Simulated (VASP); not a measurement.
Output of a VASP run:

### OSZICAR
```
...
   3 F= -.43261485E+02 E0= -.43261485E+02  d E =-.114736E-02
       N       E                     dE             d eps       ncg     rms          rms(c)
DAV:   1    -0.433112541109E+02   -0.49769E-01   -0.16497E+00  1000   0.861E+00    0.164E+00
DAV:   2    -0.432788906295E+02    0.32363E-01   -0.44247E-01  1120   0.377E+00    0.855E-01
DAV:   3    -0.432635168859E+02    0.15374E-01   -0.81822E-02  1096   0.124E+00    0.249E-01
DAV:   4    -0.432620164806E+02    0.15004E-02   -0.97714E-03   992   0.560E-01    0.161E-01
DAV:   5    -0.432620853411E+02   -0.68860E-04   -0.63923E-04  1367   0.121E-01    0.115E-01
DAV:   6    -0.432620243312E+02    0.61010E-04   -0.34308E-04  1179   0.803E-02    0.138E-02
DAV:   7    -0.432620224750E+02    0.18562E-05   -0.40475E-05  1118   0.351E-02    0.617E-03
DAV:   8    -0.432620225569E+02   -0.81981E-07   -0.10576E-06   786   0.534E-03
   4 F= -.43262023E+02 E0= -.43262023E+02  d E =-.168516E-02
       N       E                     dE             d eps       ncg     rms          rms(c)
DAV:   1    -0.432621517711E+02   -0.12930E-03   -0.28255E-03   992   0.293E-01    0.379E-02
DAV:   2    -0.432621311050E+02    0.20666E-04   -0.28896E-04  1162   0.925E-02    0.250E-02
DAV:   3    -0.432621236785E+02    0.74265E-05   -0.34360E-05  1161   0.283E-02    0.102E-02
DAV:   4    -0.432621221692E+02    0.15093E-05   -0.92056E-06   993   0.160E-02    0.478E-03
DAV:   5    -0.432621220597E+02    0.10950E-06   -0.61732E-07   566   0.488E-03
   5 F= -.43262122E+02 E0= -.43262122E+02  d E =-.995027E-04
       N       E                     dE             d eps       ncg     rms          rms(c)
DAV:   1    -0.432626448337E+02   -0.52266E-03   -0.25235E-02   992   0.876E-01    0.115E-01
DAV:   2    -0.432624540534E+02    0.19078E-03   -0.26024E-03  1148   0.278E-01    0.749E-02
DAV:   3    -0.432623875984E+02    0.66455E-04   -0.31326E-04  1097   0.858E-02    0.306E-02
DAV:   4    -0.432623739332E+02    0.13665E-04   -0.83086E-05  1143   0.479E-02    0.137E-02
DAV:   5    -0.432623735390E+02    0.39424E-06   -0.46884E-06  1013   0.102E-02
   6 F= -.43262374E+02 E0= -.43262374E+02  d E =-.350982E-03
       N       E                     dE             d eps       ncg     rms          rms(c)
DAV:   1    -0.432637469186E+02   -0.13730E-02   -0.10084E-01   992   0.175E+00    0.230E-01
DAV:   2    -0.432629842165E+02    0.76270E-03   -0.10380E-02  1148   0.555E-01    0.150E-01
DAV:   3    -0.432627205922E+02    0.26362E-03   -0.12275E-03  1090   0.171E-01    0.616E-02
DAV:   4    -0.432626654924E+02    0.55100E-04   -0.32984E-04  1129   0.955E-02    0.275E-02
DAV:   5    -0.432626643648E+02    0.11276E-05   -0.18667E-05  1090   0.200E-02    0.122E-02
DAV:   6    -0.432626643738E+02   -0.89913E-08   -0.15566E-06   693   0.614E-03
   7 F= -.43262664E+02 E0= -.43262664E+02  d E =-.641817E-03
       N       E                     dE             d eps       ncg     rms          rms(c)
DAV:   1    -0.432628995984E+02   -0.23523E-03   -0.18448E-02   992   0.749E-01    0.981E-02
DAV:   2    -0.432627604381E+02    0.13916E-03   -0.18964E-03  1148   0.237E-01    0.638E-02
DAV:   3    -0.432627124589E+02    0.47979E-04   -0.22450E-04  1097   0.729E-02    0.261E-02
DAV:   4    -0.432627025679E+02    0.98911E-05   -0.60007E-05  1129   0.407E-02    0.117E-02
DAV:   5    -0.432627022730E+02    0.29484E-06   -0.34080E-06   989   0.865E-03
   8 F= -.43262702E+02 E0= -.43262702E+02  d E =-.679716E-03
```

OUTCAR:
```
------------------------ aborting loop because EDIFF is reached ----------------------------------------
  FORCE on cell =-STRESS in cart. coord.  units (eV):
  Direction    XX          YY          ZZ          XY          YZ          ZX
  --------------------------------------------------------------------------------------
  Total       -0.0824132     -0.0824132      0.0367105     -0.0000000      0.0000000     -0.0000000
  in kB       -1.0846534     -1.0846537      0.4831536     -0.0000000      0.0000000     -0.0000000
  external PRESSURE =      -0.5620512 kB  Pullay stress =       0.0000000 kB
  volume of cell :      121.74
      direct lattice vectors                 reciprocal lattice vectors
     1.636726702 -2.834894221 -0.000000000     0.305487776 -0.176373424  0.000000000
     1.636726702  2.834894221  0.000000000     0.305487776  0.176373424  0.000000000
     0.000000000  0.000000000 13.118167215     0.000000000 -0.000000000  0.076230161
  FREE ENERGIE OF THE ION-ELECTRON SYSTEM (eV)
  ---------------------------------------------------
  free  energy   TOTEN  =       -43.2627022730 eV

  energy  without entropy=      -43.2627022730  energy(sigma->0) =      -43.26270227

 reached required accuracy - stopping structural energy minimisation
```
(Selected blocks of OUTCAR.)

**POSCAR**
```
MoSe2
1
    1.6356786007    -2.8330788556     0.0000000000
    1.6356786007     2.8330788556    -0.0000000000
   -0.0000000000     0.0000000000    12.9449809166
Mo Se
2 4
Direct
  0.3333330000   0.6666670000   0.2500000000
  0.6666670000   0.3333330000   0.7500000000
  0.3333330000   0.6666670000   0.8788046313
  0.6666670000   0.3333330000   0.3788046313
  0.6666670000   0.3333330000   0.1211953687
  0.3333330000   0.6666670000   0.6211953687
```

Task: Reconstruct the remaining input files.

Result: Several could match; the one computed here: the input of the run itself, PBEsol GGA, plane waves, VASP's PBE PAW potentials (set 64).

### KPOINTS
```
Automatic mesh
0
Gamma
7 7 2
0 0 0
```

INCAR:
```
SYSTEM = MoSe2
PREC = Accurate
ENCUT = 520
EDIFF = 1E-6
NELM = 100
ALGO = Normal
LREAL = .FALSE.
LASPH = .TRUE.
ISMEAR = 0
SIGMA = 0.05
GGA = PS
LMAXMIX = 4
LWAVE = .FALSE.
LCHARG = .FALSE.
IBRION = 2
ISIF = 3
NSW = 60
EDIFFG = -0.02
```

POTCAR, in this order: Mo_sv Se (PBE.64 set). Program: vasp_std.

Without a dispersion term in the relaxation, distances and binding between the weakly bound layers, chains or molecules are unreliable, and so is what depends on them.

The compound is MoSe2 in the 2H layered structure. This run relaxes it. Symmetry was kept, so distortions that lower it aren't found. The start is the result of an earlier pass.
